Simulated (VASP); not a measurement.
Level of theory: PBE GGA, VASP's PBE PAW potentials (set 64) (plane waves; VASP).

VASP input:

### INCAR
```
# general
SYSTEM =PtAs2
PREC   =Accurate
ENCUT  =300
LREAL  =.False.   # projection in real space or not
LASPH  =.True.
ISYM   =0

# electronic loop
EDIFF  =1E-6   # SCF stop (eV)
NELM   =100   # most electronic steps
ALGO   =Normal   # blocked Davidson
LMAXMIX=6   # l cut-off of mixed one-centre charges

# smearing
ISMEAR =-1   # Fermi-Dirac
SIGMA  =0.01   # width (eV)

# functional
GGA    =PE

# ions
ISIF   =2

# output
LWAVE  =.False.
LCHARG =.False.
```

**POSCAR**
```
PtAs2
1
    5.9688060000     0.0000000000     0.0000000000
    0.0000000000     5.9688060000     0.0000000000
    0.0000000000     0.0000000000     5.9688060000
As Pt
8 4
Direct
  0.6170000000   0.8830000000   0.1170000000
  0.1170000000   0.6170000000   0.8830000000
  0.6170000000   0.6170000000   0.6170000000
  0.3830000000   0.3830000000   0.3830000000
  0.8830000000   0.1170000000   0.6170000000
  0.8830000000   0.3830000000   0.1170000000
  0.1170000000   0.8830000000   0.3830000000
  0.3830000000   0.1170000000   0.8830000000
  0.0000000000   0.5000000000   0.5000000000
  0.5000000000   0.0000000000   0.5000000000
  0.0000000000   0.0000000000   0.0000000000
  0.5000000000   0.5000000000   0.0000000000
```

KPOINTS:
```
Automatic mesh
0
Gamma
5 5 5
0 0 0
```

POTCAR, in this order: As Pt (PBE.64 set). Program: vasp_std.

### Question
What will the output report for the number of irreducible k-points (NKPTS), largest plane-wave count, FFT grid (NGX, NGY, NGZ)?

### Answer

The number of irreducible k-points (NKPTS) is 63, the largest plane-wave count is 2517 and the FFT grid (NGX, NGY, NGZ) comes out as 36 × 36 × 36.

The structure is a typed PtAs2 crystal. The cell was not relaxed at this level. The run is one of a series of settings (ISYM = 0 against the base run), some of them coarse on purpose.
